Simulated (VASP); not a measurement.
Input:

```
CELL_PARAMETERS angstrom
      0.00000     2.17879     2.17879
      2.17879     0.00000     2.17879
      2.17879     2.17879     0.00000
ATOMIC_POSITIONS crystal
  Nb 0.00000 0.00000 0.00000
  N  0.50000 0.50000 0.50000
```

The numbers are results of SCAN meta-GGA, VASP's PBE PAW potentials (set 64) (plane waves; VASP 6.6.1), not measurements. Numerical set-up: 520 eV cut-off, 14×14×14 Γ-centred mesh, first-order Methfessel-Paxton smearing of 0.10 eV, potentials Nb_sv N.

Q: Give the stress tensor in GPa (positive for a compressed cell).

A: 
```
10.85   0.00   0.00
 0.00  10.85   0.00
 0.00   0.00  10.85
```
The pressure is its mean diagonal, 10.85 GPa.

The compound is NbN in the rock salt structure, the cubic δ form, which competes with hexagonal ones. This cell is one point of a volume scan, at 0.97 of the reference volume. VASP warned that the highest band is occupied, so more bands are needed.
